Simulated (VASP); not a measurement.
OSZICAR of a VASP run on MnS (rock salt, AFM-II order):

### OSZICAR
```
       N       E                     dE             d eps       ncg     rms          rms(c)
DAV:   1     0.324922038731E+03    0.32492E+03   -0.18947E+04  3400   0.148E+03
DAV:   2     0.103943153893E+01   -0.32388E+03   -0.31962E+03  2986   0.427E+02
DAV:   3    -0.289583232677E+02   -0.29998E+02   -0.29472E+02  4236   0.120E+02
DAV:   4    -0.298027669677E+02   -0.84444E+00   -0.83276E+00  3511   0.198E+01
DAV:   5    -0.298206219993E+02   -0.17855E-01   -0.17831E-01  3684   0.331E+00    0.167E+01
DAV:   6    -0.276533604220E+02    0.21673E+01   -0.28478E+01  4049   0.462E+01    0.140E+01
DAV:   7    -0.276304257209E+02    0.22935E-01   -0.37516E+00  3842   0.218E+01    0.736E+00
DAV:   8    -0.276614620079E+02   -0.31036E-01   -0.30817E-01  3553   0.368E+00    0.380E+00
DAV:   9    -0.276488798842E+02    0.12582E-01   -0.50672E-02  3833   0.204E+00    0.472E-01
DAV:  10    -0.276524371094E+02   -0.35572E-02   -0.10730E-02  3546   0.882E-01    0.274E-01
DAV:  11    -0.276527289766E+02   -0.29187E-03   -0.17533E-03  3287   0.199E-01    0.163E-01
DAV:  12    -0.276528033988E+02   -0.74422E-04   -0.14652E-04  3693   0.126E-01    0.106E-01
DAV:  13    -0.276528393608E+02   -0.35962E-04   -0.51980E-05  3294   0.520E-02    0.227E-02
DAV:  14    -0.276528432167E+02   -0.38558E-05   -0.18356E-05  3443   0.257E-02    0.104E-02
DAV:  15    -0.276528447472E+02   -0.15305E-05   -0.12680E-06  2039   0.147E-02    0.654E-03
DAV:  16    -0.276528445860E+02    0.16121E-06   -0.41313E-07  1885   0.518E-03
   1 F= -.27652845E+02 E0= -.27648388E+02  d E =-.891247E-02  mag=     0.0000
```

Which electronic solver shows in the log?

It is blocked Davidson (ALGO = Normal, or the opening steps of other solvers). The INCAR had ALGO = Normal.

How was spin treated?

Collinear spin (ISPIN = 2): the summary line carries one mag value, 0.00 μB in the cell.

Can the final energy be trusted as converged?

The run converged. It stopped with EDIFF = 1E-6, NELM = 100 (PBE GGA, plane waves, VASP's PBE PAW potentials (set 64)).

The compound is MnS in the rock salt, AFM-II order structure. The cell was not relaxed at this level. The run is one of a series of settings (NUPDOWN = 1 against the base run), some of them coarse on purpose. NUPDOWN = 1 asks for a net moment of 1 μB, yet the log ends at 0: the two spin channels were filled unevenly, while the spin density kept the zero net moment of the antiferromagnetic order. So the energy is converged in the numerical sense only, and should be taken neither for the antiferromagnetic ground state's nor for that of a state with 1 μB.
